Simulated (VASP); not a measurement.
Data:

```
CELL_PARAMETERS angstrom
      0.00000     2.50148     2.50148
      2.50148     0.00000     2.50148
      2.50148     2.50148     0.00000
ATOMIC_POSITIONS crystal
  Hf 0.00000 0.00000 0.00000
  O  0.25000 0.25000 0.25000
  O  0.75000 0.75000 0.75000
```

Calculation: r2SCAN meta-GGA, VASP's PBE PAW potentials (set 64) (plane waves; VASP). Numerical set-up: 620 eV cut-off, 8×8×8 Γ-centred mesh, Gaussian smearing of 0.050 eV, potentials Hf_pv O.

Question: The ions, cell shape and volume at an external pressure of 10.0 GPa are relaxed. Which structure does the run end with?

Answer: 
```
CELL_PARAMETERS angstrom
      0.00000     2.48799     2.48799
      2.48799     0.00000     2.48799
      2.48799     2.48799     0.00000
ATOMIC_POSITIONS crystal
  Hf 0.00000 0.00000 0.00000
  O  0.25000 0.25000 0.25000
  O  0.75000 0.75000 0.75000
```
Space group Fm-3m (225), at a tolerance of 0.03 Å.

Question: How do energy and volume change from the first to the last step?

Answer: The energy (σ→0) changes by +7.8 meV/atom and the volume by -1.6 %, in 3 ionic steps.

```
step  E(σ→0) (eV)  max force (eV/Å)  pressure (GPa)  volume (Å³)
----  -----------  ----------------  --------------  -----------
1        -68.5518             0.000            4.93        31.31
2        -68.4363             0.000           20.91        29.83
3        -68.5284             0.000            9.92        30.80
```

The compound is HfO2 in the fluorite structure, the high-temperature cubic form, which is unstable at 0 K; the monoclinic form is the stable one. This run relaxes it under an external pressure of 10 GPa. Symmetry was kept, so distortions that lower it aren't found.
